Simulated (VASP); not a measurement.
Computed with r2SCAN meta-GGA, VASP's PBE PAW potentials (set 64) (plane waves; VASP).

VASP ran on this input.

File POSCAR:
```
SrO
1
    0.0000000000     2.5846390158     2.5975622109
    2.5975622109     0.0000000000     2.5975622109
    2.5975622109     2.5846390158     0.0000000000
Sr O
1 1
Direct
  0.0000000000   0.0000000000   0.0000000000
  0.5000000000   0.5000000000   0.5000000000
```

**INCAR**
```
# general
SYSTEM  = SrO
PREC    = Accurate
ENCUT   = 600
LREAL   = .False.
LASPH   = .True.

# electronic loop
EDIFF   = 1E-7
NELM    = 100
ALGO    = Normal
LMAXMIX = 4
LMIXTAU = .True.

# smearing
ISMEAR  = 0
SIGMA   = 0.05

# functional
METAGGA = R2SCAN

# ions
IBRION  = 2
NSW     = 30
ISIF    = 2
EDIFFG  = -0.01

# output
LWAVE   = .False.
LCHARG  = .False.
```

File KPOINTS:
```
Automatic mesh
0
gamma
  8 8 8
0 0 0
```

POTCAR, in this order: Sr_sv O (PBE.64 set). Program: vasp_std.

Output

OSZICAR:
```
       N       E                     dE             d eps       ncg     rms          rms(c)
DAV:   1     0.670865411471E+02    0.67087E+02   -0.96660E+03  1416   0.149E+03
DAV:   2    -0.305568586148E+02   -0.97643E+02   -0.89153E+02  2000   0.273E+02
DAV:   3    -0.345909768664E+02   -0.40341E+01   -0.40018E+01  1904   0.541E+01
DAV:   4    -0.347124446225E+02   -0.12147E+00   -0.12140E+00  1996   0.794E+00
DAV:   5    -0.347146041598E+02   -0.21595E-02   -0.21595E-02  1888   0.875E-01    0.156E+01
DAV:   6    -0.268881832903E+02    0.78264E+01   -0.67582E+00  1724   0.211E+01    0.144E+01
DAV:   7    -0.268422752352E+02    0.45908E-01   -0.46108E-01  1876   0.743E+00    0.848E+00
DAV:   8    -0.280920532624E+02   -0.12498E+01   -0.48629E-01  1472   0.947E+00    0.124E+00
DAV:   9    -0.267518533349E+02    0.13402E+01   -0.33515E-01  1488   0.807E+00    0.363E-01
DAV:  10    -0.270606711292E+02   -0.30882E+00   -0.16257E-01  1472   0.498E+00    0.248E-01
DAV:  11    -0.270526535026E+02    0.80176E-02   -0.37114E-03  1984   0.855E-01    0.157E-01
DAV:  12    -0.270532488677E+02   -0.59537E-03   -0.22776E-03  1804   0.606E-01    0.160E-01
DAV:  13    -0.270549564646E+02   -0.17076E-02   -0.12044E-03  1504   0.502E-01    0.757E-02
DAV:  14    -0.270569188264E+02   -0.19624E-02   -0.12166E-03  1492   0.462E-01    0.186E-01
DAV:  15    -0.270571240210E+02   -0.20519E-03   -0.11173E-03  1504   0.425E-01    0.679E-02
DAV:  16    -0.270576058383E+02   -0.48182E-03   -0.20463E-04  1464   0.203E-01    0.259E-02
DAV:  17    -0.270576075354E+02   -0.16970E-05   -0.76512E-06  2304   0.227E-02    0.259E-02
DAV:  18    -0.270576048236E+02    0.27118E-05   -0.34333E-06  1476   0.227E-02    0.254E-02
DAV:  19    -0.270575863454E+02    0.18478E-04   -0.18222E-05  1468   0.459E-02    0.310E-02
DAV:  20    -0.270576057771E+02   -0.19432E-04   -0.10344E-05  1464   0.367E-02    0.315E-02
DAV:  21    -0.270576168938E+02   -0.11117E-04   -0.28246E-05  1464   0.611E-02    0.184E-02
DAV:  22    -0.270576156219E+02    0.12719E-05   -0.34716E-06  2144   0.182E-02    0.255E-02
DAV:  23    -0.270576182480E+02   -0.26261E-05   -0.39130E-07  1472   0.903E-03    0.173E-02
DAV:  24    -0.270576174914E+02    0.75659E-06   -0.35925E-07  1864   0.684E-03    0.104E-02
DAV:  25    -0.270576200198E+02   -0.25283E-05   -0.38814E-07  1532   0.793E-03    0.343E-03
DAV:  26    -0.270576195830E+02    0.43675E-06   -0.60784E-08   836   0.342E-03    0.128E-03
DAV:  27    -0.270576199758E+02   -0.39277E-06   -0.15946E-08   760   0.150E-03    0.668E-04
DAV:  28    -0.270576199156E+02    0.60145E-07   -0.93351E-09   756   0.118E-03
   1 F= -.27057620E+02 E0= -.27057620E+02  d E =-.270576E+02
```

### OUTCAR
```
------------------------ aborting loop because EDIFF is reached ----------------------------------------
  FORCE on cell =-STRESS in cart. coord.  units (eV):
  Direction    XX          YY          ZZ          XY          YZ          ZX
  --------------------------------------------------------------------------------------
  Total       -0.2611813     -0.1197086     -0.2611813     -0.0000000     -0.0000000      0.0000000
  in kB      -11.9975030     -5.4988774    -11.9975030     -0.0000000     -0.0000000      0.0000000
  external PRESSURE =      -9.8312945 kB  Pullay stress =       0.0000000 kB
  volume of cell :       34.88
      direct lattice vectors                 reciprocal lattice vectors
     0.000000000  2.584639016  2.597562211    -0.192488171  0.193450612  0.192488171
     2.597562211  0.000000000  2.597562211     0.192488171 -0.193450612  0.192488171
     2.597562211  2.584639016  0.000000000     0.192488171  0.193450612 -0.192488171
  FREE ENERGIE OF THE ION-ELECTRON SYSTEM (eV)
  ---------------------------------------------------
  free  energy   TOTEN  =       -27.0576199156 eV

  energy  without entropy=      -27.0576199156  energy(sigma->0) =      -27.05761992

 reached required accuracy - stopping structural energy minimisation
```
(Selected blocks of OUTCAR.)

The compound is SrO in the rock salt structure. This cell was strained or had an atom moved on purpose.
